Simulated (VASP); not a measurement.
All values below come from PBEsol GGA, VASP's PBE PAW potentials (set 64) (plane waves; VASP).

VASP input:

File POSCAR:
```
TiN
1
    0.0000000000     2.1031677039     2.1031677039
    2.1031677039     0.0000000000     2.1031677039
    2.1031677039     2.1031677039     0.0000000000
Ti N
1 1
Direct
  0.0000000000   0.0000000000   0.0000000000
  0.5000000000   0.5000000000   0.5000000000
```

INCAR:
```
GGA  =  PS   ! PBEsol
LASPH  =  T   ! aspherical one-centre terms
LMAXMIX  =  4
LWAVE  =  F
ISMEAR  =  0
ALGO  =  Normal   ! blocked Davidson
ICHARG  =  11   ! fixed density
PREC  =  Accurate
EDIFF  =  1E-7   ! SCF stop (eV)
ENCUT  =  520   ! plane-wave cut-off (eV)
LORBIT  =  11
NELM  =  100   ! most electronic steps
SYSTEM  =  TiN
LCHARG  =  F
LREAL  =  F
SIGMA  =  0.05   ! width (eV)
```

**KPOINTS**
```
k-points along high-symmetry lines
15
Line-mode
Reciprocal
  0.000000   0.000000   0.000000 ! GAMMA
  0.500000   0.000000   0.500000 ! X

  0.500000   0.000000   0.500000 ! X
  0.625000   0.250000   0.625000 ! U

  0.375000   0.375000   0.750000 ! K
  0.000000   0.000000   0.000000 ! GAMMA

  0.000000   0.000000   0.000000 ! GAMMA
  0.500000   0.500000   0.500000 ! L

  0.500000   0.500000   0.500000 ! L
  0.500000   0.250000   0.750000 ! W

  0.500000   0.250000   0.750000 ! W
  0.500000   0.000000   0.500000 ! X
```

POTCAR, in this order: Ti_sv N (PBE.64 set). Program: vasp_std. Read from the step before: CHGCAR.

The resulting files:

OSZICAR:
```
       N       E                     dE             d eps       ncg     rms          rms(c)
DAV:   1     0.134964044538E+03    0.13496E+03   -0.91472E+03  2164   0.172E+03
DAV:   2    -0.722986331048E+01   -0.14219E+03   -0.13650E+03  2288   0.416E+02
DAV:   3    -0.179852570239E+02   -0.10755E+02   -0.10056E+02  3044   0.106E+02
DAV:   4    -0.184349453133E+02   -0.44969E+00   -0.43919E+00  2796   0.179E+01
DAV:   5    -0.184496027630E+02   -0.14657E-01   -0.14548E-01  2884   0.295E+00
DAV:   6    -0.184499392165E+02   -0.33645E-03   -0.33641E-03  2772   0.370E-01
DAV:   7    -0.184499454314E+02   -0.62149E-05   -0.62132E-05  2996   0.428E-02
DAV:   8    -0.184499455149E+02   -0.83480E-07   -0.83375E-07  2288   0.467E-03
   1 F= -.18449946E+02 E0= -.18448334E+02  d E =-.322265E-02
```

### OUTCAR
```
 val. band max:       11.0226431895   @ k =   0.0268   0.0268   0.0536

 cond. band min:      11.0460872180   @ k =   0.0357   0.0357   0.0357



 k-point     1 :       0.0000    0.0000    0.0000
  band No.  band energies     occupation
      1     -45.9195      2.00000
      2     -21.9797      2.00000
      3     -21.9797      2.00000
      4     -21.9797      2.00000
      5      -5.5419      2.00000
      6       9.6021      2.00000
      7       9.6021      2.00000
      8       9.6021      2.00000
      9      11.0000      1.52855
     10      11.0000      1.52855
     11      11.0000      1.52855
     12      12.2478      0.00000

 k-point     2 :       0.0357    0.0000    0.0357
  band No.  band energies     occupation
      1     -45.9176      2.00000
      2     -21.9888      2.00000
      3     -21.9826      2.00000
      4     -21.9826      2.00000
      5      -5.5067      2.00000
      6       9.2767      2.00000
      7       9.4922      2.00000
      8       9.4922      2.00000
      9      10.9578      1.94442
     10      11.1494      0.00045
     11      11.1494      0.00045
     12      12.2607      0.00000

 k-point     3 :       0.0714    0.0000    0.0714
  band No.  band energies     occupation
      1     -45.9122      2.00000
      2     -22.0154      2.00000
      3     -21.9911      2.00000
      4     -21.9911      2.00000
      5      -5.4041      2.00000
      6       8.5731      2.00000
      7       9.2545      2.00000
      8       9.2545      2.00000
      9      10.8354      2.00000
     10      11.5023      0.00000
     11      11.5023      0.00000
     12      12.2987      0.00000

 k-point     4 :       0.1071    0.0000    0.1071
  band No.  band energies     occupation
      1     -45.9034      2.00000
      2     -22.0574      2.00000
      3     -22.0047      2.00000
      4     -22.0047      2.00000
      5      -5.2431      2.00000
      6       7.7815      2.00000
      7       8.9979      2.00000
...
```

The density is held fixed in this step, so its total energy and stress have no physical meaning.

The compound is TiN in the rock salt structure. It was relaxed first. The electron count is odd and the run is not spin-polarised, which forces a metal.
